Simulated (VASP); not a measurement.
Computed with PBEsol GGA, VASP's PBE PAW potentials (set 64) (plane waves; VASP).

VASP input:

**KPOINTS**
```
K-points
0
Gamma
1 1 1
```

### POSCAR
```
Ni2H
1
    2.6897920000     0.0000000000     0.0000000000
   -1.3448960000     2.3294290000     0.0000000000
    0.0000000000     0.0000000000     4.3784960000
Ni H
2 1
Direct
  0.6666670000   0.3333330000   0.8030000000
  0.3333330000   0.6666670000   0.2540000000
  0.0000000000   0.0000000000   0.0270000000
```

INCAR:
```
! general
SYSTEM   =  Ni2H
PREC     =  Accurate
ENCUT    =  300   ! plane-wave cut-off (eV)
LREAL    =  F   ! projection in real space or not
LASPH    =  T

! electronic loop
EDIFF    =  1E-6   ! SCF stop (eV)
NELM     =  100
ALGO     =  Normal   ! blocked Davidson
LMAXMIX  =  4   ! l cut-off of mixed one-centre charges

! smearing
ISMEAR   =  0   ! Gaussian
SIGMA    =  0.272

! functional
GGA      =  PS

! spin
ISPIN    =  2
MAGMOM   =  2*2.0 0.0

! ions
ISIF     =  2   ! forces and stress, cell fixed

! output
LWAVE    =  F
LCHARG   =  F
LORBIT   =  11
```

POTCAR, in this order: Ni H (PBE.64 set). Program: vasp_std.

What VASP printed:

File OSZICAR:
```
       N       E                     dE             d eps       ncg     rms          rms(c)
DAV:   1     0.566122806505E+02    0.56612E+02   -0.69002E+03    64   0.114E+03
DAV:   2    -0.236972838564E+02   -0.80310E+02   -0.76662E+02    64   0.216E+02
DAV:   3    -0.256630316300E+02   -0.19657E+01   -0.19349E+01    80   0.452E+01
DAV:   4    -0.256777558503E+02   -0.14724E-01   -0.14724E-01   104   0.325E+00
DAV:   5    -0.256777707048E+02   -0.14854E-04   -0.14854E-04    72   0.103E-01    0.151E+01
DAV:   6    -0.223545233958E+02    0.33232E+01   -0.20925E+01    64   0.742E+01    0.114E+01
DAV:   7    -0.222620351381E+02    0.92488E-01   -0.81020E+00    72   0.332E+01    0.107E+01
DAV:   8    -0.224680076603E+02   -0.20597E+00   -0.17951E+00    80   0.337E+01    0.159E+01
DAV:   9    -0.219906728686E+02    0.47733E+00   -0.39998E-01    88   0.183E+01    0.315E+00
DAV:  10    -0.219573401592E+02    0.33333E-01   -0.31880E-01    72   0.819E+00    0.349E+00
DAV:  11    -0.219468847861E+02    0.10455E-01   -0.75175E-02    88   0.436E+00    0.167E+00
DAV:  12    -0.219388803286E+02    0.80045E-02   -0.27358E-02    72   0.217E+00    0.470E-01
DAV:  13    -0.219386882963E+02    0.19203E-03   -0.13545E-02    96   0.612E-01    0.291E-01
DAV:  14    -0.219385242180E+02    0.16408E-03   -0.53700E-04    80   0.416E-01    0.748E-02
DAV:  15    -0.219385518528E+02   -0.27635E-04   -0.73550E-05    80   0.152E-01    0.629E-02
DAV:  16    -0.219385470838E+02    0.47691E-05   -0.77203E-06    80   0.469E-02    0.329E-02
DAV:  17    -0.219385444963E+02    0.25874E-05   -0.34619E-06    96   0.252E-02    0.133E-02
DAV:  18    -0.219385440506E+02    0.44576E-06   -0.14929E-06    72   0.178E-02
   1 F= -.21938544E+02 E0= -.21831448E+02  d E =-.214192E+00  mag=     2.9999
```

**OUTCAR**
```
------------------------ aborting loop because EDIFF is reached ----------------------------------------
  FORCE on cell =-STRESS in cart. coord.  units (eV):
  Direction    XX          YY          ZZ          XY          YZ          ZX
  --------------------------------------------------------------------------------------
  Total      -14.8282332    -14.8282433      5.9108309      0.0000000      0.0000000      0.0000000
  in kB     -865.9779937   -865.9785863    345.1961810      0.0000000      0.0000000      0.0000000
  external PRESSURE =    -462.2534663 kB  Pullay stress =       0.0000000 kB
  volume of cell :       27.43
      direct lattice vectors                 reciprocal lattice vectors
     2.689792000  0.000000000  0.000000000     0.371775959  0.214644876  0.000000000
    -1.344896000  2.329429000  0.000000000     0.000000000  0.429289753  0.000000000
     0.000000000  0.000000000  4.378496000     0.000000000  0.000000000  0.228388926
 POSITION                                       TOTAL-FORCE (eV/Angst)
 -----------------------------------------------------------------------------------
      1.34490      0.77648      3.51593         0.000000     -0.000000     -2.269059
     -0.00000      1.55295      1.11214        -0.000000      0.000000      2.236195
      0.00000      0.00000      0.11822        -0.000000      0.000000      0.032864
 -----------------------------------------------------------------------------------
    total drift:                               -0.000000     -0.000000      0.000053
  FREE ENERGIE OF THE ION-ELECTRON SYSTEM (eV)
  ---------------------------------------------------
  free  energy   TOTEN  =       -21.9385440506 eV

  energy  without entropy=      -21.7243524725  energy(sigma->0) =      -21.83144826

 total charge

# of ion       s       p       d       tot
------------------------------------------
    1        0.646   0.370   8.085   9.101
    2        0.646   0.369   8.081   9.096
    3        0.480   0.028   0.000   0.508
--------------------------------------------------
tot          1.773   0.767  16.166  18.705

 magnetization (x)

# of ion       s       p       d       tot
------------------------------------------
    1        0.002   0.058   1.335   1.395
    2        0.002   0.057   1.341   1.400
    3        0.021  -0.001   0.000   0.020
--------------------------------------------------
tot          0.025   0.114   2.675   2.815
```
(Selected blocks of OUTCAR.)

At this cut-off the stress carries a Pulay error, which pulls relaxed volumes low.

The structure comes from a measured Ni2H entry of the Crystallography Open Database, whose conditions weren't checked. Its cell was rescaled from the entry's and not relaxed at this level. The k-mesh is coarse (spacing up to 2.70 per Å, 2π included), and the Γ point alone can't sample a metal's bands: the energy, moment, forces and the large negative pressure are not converged and don't describe the real material. The run is one of a series of settings (KPOINTS 1×1×1 Γ-centred mesh against the base run), some of them coarse on purpose.
